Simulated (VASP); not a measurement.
# Lattice of BaZrO3 across functionals and dispersion corrections, part 2 of 4

Which functional gives the lattice of BaZrO3 as experiment finds it, and is a dearer one worth its cost? The start is a cell from a database of measured crystal structures.

VASP 6.6.1, plane waves and PAW; the level of theory is named at each step.

So far. Step 2 (Relaxation with LDA): It ends with forces that vanish by symmetry and a pressure of -0.03 GPa. The volume lies -2.2 % from that of the database's start, which holds the thermal and zero-point expansion of its experiment. The conventional cell has a = 4.161 Å.

## (3) Relaxation with PBE

This step: PBE; plane waves and PAW (Ba_sv, Zr_sv, O) (VASP 6.6.1).

PBE, the usual starting point, adds the gradient of the density.

INCAR reads:

```
SYSTEM = BaZrO3
PREC = Accurate
ENCUT = 560
EDIFF = 1E-06
NELM = 100
ISMEAR = -1
SIGMA = 0.05
LREAL = .FALSE.
ALGO = Normal
GGA = PE
NBANDS = 26
LASPH = .TRUE.
LORBIT = 11
LWAVE = .FALSE.
LCHARG = .FALSE.
KPAR = 4
IBRION = 2
NSW = 60
ISIF = 3
EDIFFG = -0.01
```

POSCAR reads:

```
BaZrO3
1.0
    4.1913400000      0.0000000000      0.0000000000
    0.0000000000      4.1913400000      0.0000000000
    0.0000000000      0.0000000000      4.1913400000
Ba Zr O
1 1 3
Direct
    0.0000000000      0.0000000000      0.0000000000
    0.5000000000      0.5000000000      0.5000000000
    0.0000000000      0.5000000000      0.5000000000
    0.5000000000      0.0000000000      0.5000000000
    0.5000000000      0.5000000000      0.0000000000
```

KPOINTS reads:

```
Automatic mesh
0
Gamma
5 5 5
0 0 0
```

The projector-augmented-wave data sets are Ba_sv, Zr_sv and O (PBE family, release 64).

Started as:

```bash
$ mpirun -np 4 vasp_std
```

Numbers of over 12 decimals in the logs are rounded to 6 here.

Log:

```text
[banner, memory and clock lines left out]
running    4 mpi-ranks, on    1 nodes
 distrk:  each k-point on    1 cores,    4 groups
 distr:  one band on    1 cores,    1 groups

 POSCAR found type information on POSCAR BaZrO
 POSCAR found :  3 types and       5 ions
 LDA part: xc-table for (Slater+PW92), standard interpolation
 POSCAR, INCAR and KPOINTS ok, starting setup
 FFT: planning ... GRIDC
 FFT: planning ... GRID_SOFT
 FFT: planning ... GRID
 WAVECAR not read
 entering main loop
       N       E                     dE             d eps       ncg     rms          rms(c)
DAV:   1     0.324485845939E+03    0.32449E+03   -0.22953E+04   520   0.160E+03
DAV:   2    -0.278776311023E+02   -0.35236E+03   -0.34307E+03   648   0.380E+02
DAV:   3    -0.485541501348E+02   -0.20677E+02   -0.20605E+02   792   0.882E+01
DAV:   4    -0.492478517173E+02   -0.69370E+00   -0.69296E+00   734   0.122E+01
DAV:   5    -0.492593170404E+02   -0.11465E-01   -0.11464E-01   716   0.127E+00    0.289E+01
DAV:   6    -0.417564576769E+02    0.75029E+01   -0.41575E+01   594   0.413E+01    0.128E+01
DAV:   7    -0.417039816799E+02    0.52476E-01   -0.29881E+00   716   0.991E+00    0.783E+00
DAV:   8    -0.416887830256E+02    0.15199E-01   -0.33703E-01   646   0.459E+00    0.693E-01
DAV:   9    -0.416857696683E+02    0.30134E-02   -0.54231E-02   724   0.139E+00    0.504E-01
DAV:  10    -0.416876636969E+02   -0.18940E-02   -0.15117E-02   710   0.108E+00    0.253E-01
DAV:  11    -0.416872844899E+02    0.37921E-03   -0.20523E-03   680   0.390E-01    0.376E-02
DAV:  12    -0.416873403694E+02   -0.55880E-04   -0.17496E-04   630   0.984E-02    0.322E-02
DAV:  13    -0.416873402692E+02    0.10021E-06   -0.24050E-05   780   0.301E-02    0.543E-03
DAV:  14    -0.416873404637E+02   -0.19455E-06   -0.17487E-06   514   0.106E-02
   1 F= -.41687340E+02 E0= -.41687340E+02  d E =-.416873E+02
 curvature:   0.00 expect dE= 0.000E+00 dE for cont linesearch  0.000E+00
 trial: gam= 0.00000 g(F)=  0.000E+00 g(S)=  0.155E+00 ort = 0.000E+00 (trialstep = 0.100E+01)
 search vector abs. value=  0.155E+00
 bond charge predicted
       N       E                     dE             d eps       ncg     rms          rms(c)
DAV:   1    -0.427086534918E+02   -0.10213E+01   -0.32052E+01   552   0.451E+01    0.101E+01
DAV:   2    -0.418777098618E+02    0.83094E+00   -0.40502E+00   600   0.122E+01    0.392E+00
DAV:   3    -0.416907181575E+02    0.18699E+00   -0.53775E-01   656   0.520E+00    0.116E+00
DAV:   4    -0.416722968297E+02    0.18421E-01   -0.22623E-01   796   0.244E+00    0.827E-01
DAV:   5    -0.416772981832E+02   -0.50014E-02   -0.83525E-03   742   0.533E-01    0.468E-01
DAV:   6    -0.416819645271E+02   -0.46663E-02   -0.11530E-02   838   0.583E-01    0.690E-02
DAV:   7    -0.416820911891E+02   -0.12666E-03   -0.87181E-04   690   0.166E-01    0.558E-02
DAV:   8    -0.416821422257E+02   -0.51037E-04   -0.20010E-04   670   0.911E-02    0.757E-03
DAV:   9    -0.416821426202E+02   -0.39450E-06   -0.11876E-05   750   0.187E-02    0.444E-03
DAV:  10    -0.416821426594E+02   -0.39235E-07   -0.28603E-06   470   0.127E-02
   2 F= -.41682143E+02 E0= -.41682143E+02  d E =0.519780E-02
 trial-energy change:    0.005198  1 .order    0.001188   -0.155157    0.157534
 step:   0.4770(harm=  0.4962)  dis= 0.00000  next Energy=   -41.723911 (dE=-0.366E-01)
 bond charge predicted
       N       E                     dE             d eps       ncg     rms          rms(c)
DAV:   1    -0.420158727294E+02   -0.33373E+00   -0.89486E+00   538   0.237E+01    0.545E+00
DAV:   2    -0.417715458777E+02    0.24433E+00   -0.10766E+00   558   0.642E+00    0.195E+00
DAV:   3    -0.417240688190E+02    0.47477E-01   -0.14141E-01   658   0.281E+00    0.521E-01
DAV:   4    -0.417207400206E+02    0.33288E-02   -0.41161E-02   858   0.101E+00    0.433E-01
DAV:   5    -0.417222975510E+02   -0.15575E-02   -0.16570E-03   760   0.248E-01    0.207E-01
DAV:   6    -0.417233693584E+02   -0.10718E-02   -0.25920E-03   760   0.242E-01    0.460E-02
DAV:   7    -0.417234321201E+02   -0.62762E-04   -0.94562E-05   700   0.586E-02    0.192E-02
DAV:   8    -0.417234481416E+02   -0.16021E-04   -0.29300E-05   650   0.339E-02    0.338E-03
DAV:   9    -0.417234481495E+02   -0.79081E-08   -0.11405E-06   398   0.651E-03
   3 F= -.41723448E+02 E0= -.41723448E+02  d E =-.361077E-01
 curvature:  -0.25 expect dE=-0.458E-06 dE for cont linesearch -0.458E-06
 trial: gam= 0.00000 g(F)=  0.571E-65 g(S)=  0.185E-05 ort =-0.536E-03 (trialstep = 0.895E+00)
 search vector abs. value=  0.185E-05
 reached required accuracy - stopping structural energy minimisation
```

It took 11 s on 4 MPI ranks of AMD EPYC 9R45, shared host; peak memory 0.68 GiB.

OUTCAR, selected parts (step 3):

```text
The static configuration has the point symmetry O_h .

 Found     10 irreducible k-points:

   NELECT =      40.0000    total number of electrons

 E-fermi :   4.7319

 k-point     1 :       0.0000    0.0000    0.0000
  band No.  band energies     occupation
    ...
     16       2.6254      2.00000
     17       2.6254      2.00000
     18       3.3080      2.00000
     19       3.3080      2.00000
     20       3.3080      2.00000
     21       6.6828      0.00000
     22       6.6828      0.00000
     23       6.6828      0.00000
     24       8.1781      0.00000
     25       8.1781      0.00000
    ...

 k-point     2 :       0.2000    0.0000    0.0000
  band No.  band energies     occupation
    ...
     16       2.3050      2.00000
     17       2.3714      2.00000
     18       2.5244      2.00000
     19       3.1942      2.00000
     20       3.1942      2.00000
     21       6.8102      0.00000
     22       7.4767      0.00000
     23       7.4767      0.00000
     24       8.7460      0.00000
     25       8.7800      0.00000
    ...

  Total       -0.0079958     -0.0079958     -0.0079958      0.0000000      0.0000000     -0.0000000
  in kB       -0.1685396     -0.1685396     -0.1685396      0.0000000      0.0000000     -0.0000000
  external PRESSURE =      -0.1685396 kB  Pullay stress =       0.0000000 kB

  energy-cutoff  :      560.00
  volume of cell :       76.01
      direct lattice vectors                 reciprocal lattice vectors
     4.236001494  0.000000000  0.000000000     0.236071683  0.000000000 -0.000000000
    -0.000000000  4.236001494  0.000000000    -0.000000000  0.236071683  0.000000000
     0.000000000 -0.000000000  4.236001494    -0.000000000 -0.000000000  0.236071683

 POSITION                                       TOTAL-FORCE (eV/Angst)
 -----------------------------------------------------------------------------------
      0.00000      0.00000      0.00000        -0.000000      0.000000      0.000000
      2.11800      2.11800      2.11800         0.000000     -0.000000      0.000000
     -0.00000      2.11800      2.11800         0.000000     -0.000000      0.000000
      2.11800     -0.00000      2.11800        -0.000000     -0.000000      0.000000
      2.11800      2.11800      0.00000        -0.000000      0.000000      0.000000
 -----------------------------------------------------------------------------------
    total drift:                                0.000000     -0.000000     -0.000000

  FREE ENERGIE OF THE ION-ELECTRON SYSTEM (eV)
  ---------------------------------------------------
  free  energy   TOTEN  =       -41.7234481495 eV

  energy  without entropy=      -41.7234481495  energy(sigma->0) =      -41.72344815

 total charge
# of ion       s       p       d       tot
------------------------------------------
    1        2.000   5.631   0.254   7.885
    2        2.192   6.075   1.389   9.656
    3        1.558   3.472   0.000   5.030
    4        1.558   3.472   0.000   5.030
    5        1.558   3.472   0.000   5.030
--------------------------------------------------
tot          8.866  22.122   1.643  32.631

[... 8 parts as in an earlier step ...]

[... 5 further parts left out ...]
```

CONTCAR:

```
BaZrO3
   1.00000000000000
     4.2360014935981321    0.0000000000000000    0.0000000000000000
    -0.0000000000000000    4.2360014935981321    0.0000000000000000
     0.0000000000000000   -0.0000000000000000    4.2360014935981321
  Ba              Zr              O
     1     1     3
Direct
     0.0000000000000000    0.0000000000000000    0.0000000000000000
     0.5000000000000000    0.5000000000000000    0.5000000000000000
     0.0000000000000000    0.5000000000000000    0.5000000000000000
     0.5000000000000000    0.0000000000000000    0.5000000000000000
     0.5000000000000000    0.5000000000000000    0.0000000000000000
```

Relaxation path:

| step | energy less that of the first step (eV) | largest force (eV/Å) | pressure (GPa) | volume (Å³) |
| --- | --- | --- | --- | --- |
| 1 | 0.0000 | 0.0000 | 5.04 | 73.63 |
| 2 | 0.0052 | 0.0000 | -4.79 | 78.68 |
| 3 | -0.0361 | 0.0000 | -0.02 | 76.01 |

| conventional cell, symmetrised | before | after | change |
| --- | --- | --- | --- |
| a (Å) | 4.191 | 4.236 | +1.1 % |
| b (Å) | 4.191 | 4.236 | +1.1 % |
| c (Å) | 4.191 | 4.236 | +1.1 % |
| volume (Å³/atom) | 14.73 | 15.20 | +3.2 % |

The relaxed structure:

```xyz
5
Lattice="4.2360 0.0000 0.0000 0.0000 4.2360 0.0000 0.0000 0.0000 4.2360" Properties=species:S:1:pos:R:3 pbc="T T T"
Ba    0.0000    0.0000    0.0000
Zr    2.1180    2.1180    2.1180
O     0.0000    2.1180    2.1180
O     2.1180    0.0000    2.1180
O     2.1180    2.1180    0.0000
```

This step gave:

| Property | Result |
| --- | --- |
| free energy (TOTEN) | -41.72 eV |
| Fermi energy | 4.732 eV |
| pressure | -0.01685 GPa |
| SCF cycles over all ionic steps | 33 |
| gap on the k-mesh | 3.217 eV |
| least direct gap on the k-mesh | 3.375 eV |

It ends at 15.20 Å³/atom, +3.2 % from the start, with -0.02 GPa left. The conventional cell has a = 4.236 Å.

## (4) Relaxation with r2SCAN

This step: r2SCAN; plane waves and PAW (Ba_sv, Zr_sv, O) (VASP 6.6.1).

r2SCAN adds the kinetic-energy density, costs more than a GGA and is run with LASPH.

Edit INCAR of step 3 so:

```diff
@@ -9,5 +9,5 @@
 ALGO = Normal
-GGA = PE
+METAGGA = R2SCAN
+LASPH = .TRUE.
 NBANDS = 26
-LASPH = .TRUE.
 LORBIT = 11
```

POSCAR is that of step 3.

KPOINTS is that of step 3.

Started as:

```bash
$ mpirun -np 4 vasp_std
```

Log:

```text
[banner, memory and clock lines left out]
running    4 mpi-ranks, on    1 nodes
[...]
[... a notice as in an earlier step ...]

 LDA part: xc-table for (None), standard interpolation
 POSCAR, INCAR and KPOINTS ok, starting setup
[...]
entering main loop
       N       E                     dE             d eps       ncg     rms          rms(c)
DAV:   1     0.276704211386E+03    0.27670E+03   -0.23496E+04   520   0.164E+03
DAV:   2    -0.839659895469E+02   -0.36067E+03   -0.35087E+03   648   0.391E+02
DAV:   3    -0.106379839875E+03   -0.22414E+02   -0.22332E+02   836   0.905E+01
DAV:   4    -0.107190728089E+03   -0.81089E+00   -0.80947E+00   732   0.125E+01
[...]
DAV:  12    -0.850977414387E+02    0.42849E-03   -0.15444E-03   586   0.236E-01    0.474E-02
DAV:  13    -0.850977150150E+02    0.26424E-04   -0.17334E-04   662   0.719E-02    0.740E-03
DAV:  14    -0.850977158998E+02   -0.88487E-06   -0.79344E-06   696   0.183E-02
   1 F= -.85097716E+02 E0= -.85097716E+02  d E =-.850977E+02
[...]
2 F= -.85092971E+02 E0= -.85092971E+02  d E =0.474469E-02
 trial-energy change:    0.004745  1 .order    0.003956   -0.043563    0.051475
 step:   0.4461(harm=  0.4584)  dis= 0.00000  next Energy=   -85.107362 (dE=-0.965E-02)
[...]
N       E                     dE             d eps       ncg     rms          rms(c)
DAV:   1    -0.851875279362E+02   -0.94557E-01   -0.27665E+00   536   0.136E+01    0.293E+00
DAV:   2    -0.851213861288E+02    0.66142E-01   -0.29766E-01   582   0.351E+00    0.111E+00
DAV:   3    -0.851076146848E+02    0.13771E-01   -0.29467E-02   688   0.135E+00    0.252E-01
DAV:   4    -0.851066595859E+02    0.95510E-03   -0.94771E-03   888   0.543E-01    0.220E-01
DAV:   5    -0.851070259593E+02   -0.36637E-03   -0.44994E-04   744   0.143E-01    0.787E-02
DAV:   6    -0.851072197603E+02   -0.19380E-03   -0.54245E-04   752   0.111E-01    0.205E-02
DAV:   7    -0.851072306195E+02   -0.10859E-04   -0.14297E-05   652   0.262E-02    0.107E-02
DAV:   8    -0.851072369187E+02   -0.62992E-05   -0.32856E-06   514   0.121E-02    0.156E-03
DAV:   9    -0.851072368204E+02    0.98294E-07   -0.28066E-07   298   0.412E-03
   3 F= -.85107237E+02 E0= -.85107237E+02  d E =-.952092E-02
[...]
reached required accuracy - stopping structural energy minimisation
```

It took 39 s on 4 MPI ranks; peak memory 0.72 GiB.

From OUTCAR (step 4):

```text
  Total       -0.0020517     -0.0020517     -0.0020517     -0.0000000     -0.0000000      0.0000000
  in kB       -0.0439455     -0.0439455     -0.0439455     -0.0000000     -0.0000000      0.0000000
  external PRESSURE =      -0.0439455 kB  Pullay stress =       0.0000000 kB

 POSITION                                       TOTAL-FORCE (eV/Angst)
 -----------------------------------------------------------------------------------
      0.00000      0.00000      0.00000         0.000000     -0.000000      0.000000
      2.10674      2.10674      2.10674        -0.000000     -0.000000      0.000000
      0.00000      2.10674      2.10674        -0.000000     -0.000000      0.000000
      2.10674     -0.00000      2.10674         0.000000      0.000000      0.000000
      2.10674      2.10674      0.00000         0.000000     -0.000000      0.000000
 -----------------------------------------------------------------------------------
    total drift:                                0.000000     -0.000000     -0.000000

  FREE ENERGIE OF THE ION-ELECTRON SYSTEM (eV)
  ---------------------------------------------------
  free  energy   TOTEN  =       -85.1072368204 eV

  energy  without entropy=      -85.1072368203  energy(sigma->0) =      -85.10723682

[... 2 parts as in an earlier step ...]

[... 2 further parts left out ...]
[key lines of the parts left out:]
E-fermi :   4.3815
```

The PAW data sets were made with PBE, which is usual practice but a small mismatch for other functionals.

Relaxation path:

```
step  energy less that of the first step (eV)  largest force (eV/Å)  pressure (GPa)  volume (Å³)
   1                                   0.0000                0.0000            2.67        73.63
   2                                   0.0047                0.0000           -3.04        76.28
   3                                  -0.0095                0.0000            0.00        74.80
```

| conventional cell, symmetrised | before | after | change |
| --- | --- | --- | --- |
| a (Å) | 4.191 | 4.213 | +0.5 % |
| b (Å) | 4.191 | 4.213 | +0.5 % |
| c (Å) | 4.191 | 4.213 | +0.5 % |
| volume (Å³/atom) | 14.73 | 14.96 | +1.6 % |

The relaxed structure:

```xyz
5
Lattice="4.2135 0.0000 0.0000 0.0000 4.2135 0.0000 0.0000 0.0000 4.2135" Properties=species:S:1:pos:R:3 pbc="T T T"
Ba    0.0000    0.0000    0.0000
Zr    2.1067    2.1067    2.1067
O     0.0000    2.1067    2.1067
O     2.1067    0.0000    2.1067
O     2.1067    2.1067    0.0000
```

It ends at 14.96 Å³/atom, +1.6 % from the start, with 0.00 GPa left. The conventional cell has a = 4.213 Å.

## (5) Relaxation with PBE + D3(BJ)

This step: PBE with D3(BJ); plane waves and PAW (Ba_sv, Zr_sv, O) (VASP 6.6.1).

A dispersion term adds the long-range attraction that semilocal functionals lack. D3 with Becke-Johnson damping keeps a finite attraction at short range.

Edit INCAR of step 4 so:

```diff
@@ -9,5 +9,6 @@
 ALGO = Normal
-METAGGA = R2SCAN
+GGA = PE
+IVDW = 12
+NBANDS = 26
 LASPH = .TRUE.
-NBANDS = 26
 LORBIT = 11
```

POSCAR is that of step 4.

KPOINTS is that of step 4.

Started as:

```bash
$ mpirun -np 4 vasp_std
```

Log:

```text
[... set-up lines as in an earlier step ...]
 entering main loop
       N       E                     dE             d eps       ncg     rms          rms(c)
[... 14 cycles as in an earlier step ...]
   1 F= -.42916499E+02 E0= -.42916499E+02  d E =-.429165E+02
[...]
N       E                     dE             d eps       ncg     rms          rms(c)
DAV:   1    -0.419415665937E+02   -0.25423E+00   -0.68155E+00   554   0.209E+01    0.481E+00
DAV:   2    -0.417630753176E+02    0.17849E+00   -0.82807E-01   588   0.561E+00    0.181E+00
DAV:   3    -0.417243589647E+02    0.38716E-01   -0.10861E-01   672   0.243E+00    0.484E-01
DAV:   4    -0.417213817671E+02    0.29772E-02   -0.39936E-02   788   0.101E+00    0.372E-01
DAV:   5    -0.417224728573E+02   -0.10911E-02   -0.14826E-03   720   0.229E-01    0.206E-01
DAV:   6    -0.417233784366E+02   -0.90558E-03   -0.24467E-03   814   0.254E-01    0.326E-02
DAV:   7    -0.417234018482E+02   -0.23412E-04   -0.14980E-04   670   0.695E-02    0.241E-02
DAV:   8    -0.417234061833E+02   -0.43351E-05   -0.43014E-05   654   0.445E-02    0.627E-03
[...]
2 F= -.42914935E+02 E0= -.42914935E+02  d E =0.156379E-02
 trial-energy change:    0.001564  1 .order    0.001235   -0.032426    0.034896
 step:   0.4743(harm=  0.4817)  dis= 0.00000  next Energy=   -42.924154 (dE=-0.766E-02)
[...]
N       E                     dE             d eps       ncg     rms          rms(c)
DAV:   1    -0.417744188870E+02   -0.51013E-01   -0.19005E+00   554   0.110E+01    0.257E+00
DAV:   2    -0.417233600743E+02    0.51059E-01   -0.22612E-01   572   0.295E+00    0.941E-01
DAV:   3    -0.417130712981E+02    0.10289E-01   -0.30034E-02   710   0.130E+00    0.239E-01
DAV:   4    -0.417123774489E+02    0.69385E-03   -0.88845E-03   834   0.474E-01    0.199E-01
DAV:   5    -0.417127262491E+02   -0.34880E-03   -0.40184E-04   786   0.113E-01    0.997E-02
DAV:   6    -0.417129801556E+02   -0.25391E-03   -0.54574E-04   802   0.115E-01    0.192E-02
DAV:   7    -0.417129971065E+02   -0.16951E-04   -0.34143E-05   698   0.343E-02    0.926E-03
DAV:   8    -0.417130015522E+02   -0.44457E-05   -0.93646E-06   600   0.191E-02    0.243E-03
DAV:   9    -0.417130015545E+02   -0.23019E-08   -0.52485E-07   294   0.473E-03
   3 F= -.42924093E+02 E0= -.42924093E+02  d E =-.759389E-02
[...]
reached required accuracy - stopping structural energy minimisation
```

Elapsed: 11 s, on 4 MPI ranks; peak memory 0.72 GiB.

From OUTCAR (step 5):

```text
 Edisp (eV)   -1.19153

 Edisp (eV)   -1.21109

  Total       0.00012     0.00012     0.00012    -0.00000    -0.00000     0.00000
  in kB       0.00248     0.00248     0.00248    -0.00000    -0.00000     0.00000
  external pressure =        0.00 kB  Pullay stress =        0.00 kB

 POSITION                                       TOTAL-FORCE (eV/Angst)
 -----------------------------------------------------------------------------------
      0.00000      0.00000      0.00000        -0.000000      0.000000      0.000000
      2.10582      2.10582      2.10582         0.000000     -0.000000      0.000000
     -0.00000      2.10582      2.10582         0.000000     -0.000000      0.000000
      2.10582     -0.00000      2.10582        -0.000000     -0.000000      0.000000
      2.10582      2.10582      0.00000        -0.000000      0.000000      0.000000
 -----------------------------------------------------------------------------------
    total drift:                                0.000000     -0.000000     -0.000000

  FREE ENERGIE OF THE ION-ELECTRON SYSTEM (eV)
  ---------------------------------------------------
  free  energy   TOTEN  =       -42.9240928426 eV

  energy  without entropy=      -42.9240928425  energy(sigma->0) =      -42.92409284

[... 2 parts as in an earlier step ...]

[... 2 further parts left out ...]
[key lines of the parts left out:]
E-fermi :   4.8536
```

Relaxation path:

| step | energy less that of the first step (eV) | largest force (eV/Å) | pressure (GPa) | volume (Å³) |
| --- | --- | --- | --- | --- |
| 1 | 0.0000 | 0.0000 | 2.30 | 73.63 |
| 2 | 0.0016 | 0.0000 | -2.40 | 75.91 |
| 3 | -0.0076 | 0.0000 | 0.00 | 74.71 |

```
conventional cell, symmetrised  before  after  change
                         a (Å)   4.191  4.212  +0.5 %
                         b (Å)   4.191  4.212  +0.5 %
                         c (Å)   4.191  4.212  +0.5 %
              volume (Å³/atom)   14.73  14.94  +1.5 %
```

The relaxed structure:

```
Ba Zr O
1.0
     4.21164    0.00000    0.00000
     0.00000    4.21164    0.00000
     0.00000    0.00000    4.21164
Ba Zr O
1 1 3
Direct
  0.00000 0.00000 0.00000
  0.50000 0.50000 0.50000
  0.00000 0.50000 0.50000
  0.50000 0.00000 0.50000
  0.50000 0.50000 0.00000
```

It ends at 14.94 Å³/atom, +1.5 % from the start, with 0.00 GPa left. The conventional cell has a = 4.212 Å. Against plain PBE, the dispersion term moves a by -0.6 %.

(Continued in part 3 of 4.)

[Lines on the potential files, build, host, timing and source positions are cut from VASP's logs without a mark.]

[Logs are printed without paths, hosts, clocks, repeated set-up lines and the standing remarks that a program may print on its own settings, such as how far it seeks lower states.]

[Hosts, paths, dates, database ids (printed as entryN), source tags and the programs' standing remarks are cut or masked in the printed files.]

[A measured line is paired with the nearest computed mode of its activity, which favours agreement.]

[In band tables of VASP the shares of atoms and orbitals are scaled to a sum of 1 inside the atoms' spheres.]
